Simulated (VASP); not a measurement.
All values below come from PBE GGA, VASP's PBE PAW potentials (set 64) (plane waves; VASP 6.6.1).

VASP ran on this input.

KPOINTS:
```
Automatic
0
gamma
 1 1 1
0 0 0
```

POSCAR:
```
SnGe62
1
   11.5673955216     0.0000000000     0.0000000000
    0.0000000000    11.5673955216    -0.0000000000
   -0.0000000000    -0.0000000000    11.5673955216
Ge Sn
62 1
Direct
  0.5000000000   0.0000000000   0.0000000000
  0.6250000000   0.1250000000   0.1250000000
  0.7500000000   0.2500000000   0.0000000000
  0.8750000000   0.3750000000   0.1250000000
  0.7500000000   0.0000000000   0.2500000000
  0.8750000000   0.1250000000   0.3750000000
  0.0000000000   0.0000000000   0.0000000000
  0.1250000000   0.1250000000   0.1250000000
  0.2500000000   0.2500000000   0.0000000000
  0.3750000000   0.3750000000   0.1250000000
  0.5000000000   0.5000000000   0.0000000000
  0.6250000000   0.6250000000   0.1250000000
  0.7500000000   0.7500000000   0.0000000000
  0.8750000000   0.8750000000   0.1250000000
  0.2500000000   0.0000000000   0.2500000000
  0.3750000000   0.1250000000   0.3750000000
  0.5036790000   0.2490080000   0.2481880000
  0.7510320000   0.4997160000   0.2478380000
  0.8750000000   0.6250000000   0.3750000000
  0.5000000000   0.0000000000   0.5000000000
  0.6250000000   0.1250000000   0.6250000000
  0.7503560000   0.2540480000   0.5007400000
  0.8750000000   0.3750000000   0.6250000000
  0.7500000000   0.0000000000   0.7500000000
  0.8750000000   0.1250000000   0.8750000000
  0.0000000000   0.5000000000   0.0000000000
  0.1250000000   0.6250000000   0.1250000000
  0.2500000000   0.7500000000   0.0000000000
  0.3750000000   0.8750000000   0.1250000000
  0.0000000000   0.2500000000   0.2500000000
  0.1250000000   0.3750000000   0.3750000000
  0.2500000000   0.5000000000   0.2500000000
  0.3750000000   0.6250000000   0.3750000000
  0.5000000000   0.7500000000   0.2500000000
  0.6250000000   0.8750000000   0.3750000000
  0.0000000000   0.0000000000   0.5000000000
  0.1250000000   0.1250000000   0.6250000000
  0.2500000000   0.2500000000   0.5000000000
  0.3750000000   0.3750000000   0.6250000000
  0.6250000000   0.6250000000   0.6250000000
  0.7500000000   0.7500000000   0.5000000000
  0.8750000000   0.8750000000   0.6250000000
  0.2500000000   0.0000000000   0.7500000000
  0.3750000000   0.1250000000   0.8750000000
  0.5000000000   0.2500000000   0.7500000000
  0.6250000000   0.3750000000   0.8750000000
  0.7500000000   0.5000000000   0.7500000000
  0.8750000000   0.6250000000   0.8750000000
  0.0000000000   0.7500000000   0.2500000000
  0.1250000000   0.8750000000   0.3750000000
  0.0000000000   0.5000000000   0.5000000000
  0.1250000000   0.6250000000   0.6250000000
  0.2500000000   0.7500000000   0.5000000000
  0.3750000000   0.8750000000   0.6250000000
  0.0000000000   0.2500000000   0.7500000000
  0.1250000000   0.3750000000   0.8750000000
  0.2500000000   0.5000000000   0.7500000000
  0.3750000000   0.6250000000   0.8750000000
  0.5000000000   0.7500000000   0.7500000000
  0.6250000000   0.8750000000   0.8750000000
  0.0000000000   0.7500000000   0.7500000000
  0.1250000000   0.8750000000   0.8750000000
  0.5029000000   0.4971320000   0.5035740000
```

### INCAR
```
ALGO = Fast
EDIFF = 1E-5
EDIFFG = -0.03
ENCUT = 400
GGA = PE
IBRION = 2
ISIF = 2
ISMEAR = 0
ISPIN = 2
ISYM = 0
LASPH = .True.
LCHARG = .False.
LMAXMIX = 4
LORBIT = 10
LREAL = Auto
LWAVE = .True.
MAGMOM = 63*0.0476
NELECT = 253.0
NELM = 100
NELMIN = 4
NSW = 70
NUPDOWN = 3
PREC = Normal
SIGMA = 0.05
SYSTEM = SnGe62
```

POTCAR, in this order: Ge Sn (PBE.64 set). Program: vasp_gam.

The cell is charged, with a uniform compensating background. NUPDOWN holds the total moment at 3 μB, a high-spin state that need not be the lowest one. The supercell is sampled at Γ alone, which is coarse: total energies, pressure and levels can be off, energies of defects by several tenths of an eV.

Problem. Predict the energy per atom (σ→0).

Solution. 
```yaml
energy per atom (σ→0): -413.7 kJ/mol-atom
```

### OSZICAR
```
...
  17 F= -.27013558E+03 E0= -.27012211E+03  d E =-.364693E-02  mag=     3.0000
       N       E                     dE             d eps       ncg     rms          rms(c)
DAV:   1    -0.270136960840E+03   -0.13871E-02   -0.20630E-01   656   0.767E-01    0.109E-01
RMM:   2    -0.270137790502E+03   -0.82966E-03   -0.95613E-03   640   0.162E-01    0.422E-02
RMM:   3    -0.270137988881E+03   -0.19838E-03   -0.17619E-03   691   0.667E-02    0.275E-02
RMM:   4    -0.270138000786E+03   -0.11905E-04   -0.20045E-04   642   0.245E-02    0.134E-02
RMM:   5    -0.270138005700E+03   -0.49143E-05   -0.46676E-05   477   0.116E-02
  18 F= -.27013801E+03 E0= -.27012442E+03  d E =-.242842E-02  mag=     3.0000
```

The cell is a supercell with a defect, built from Ge (diamond): Sn_Ge-vac_Ge, charge -1.
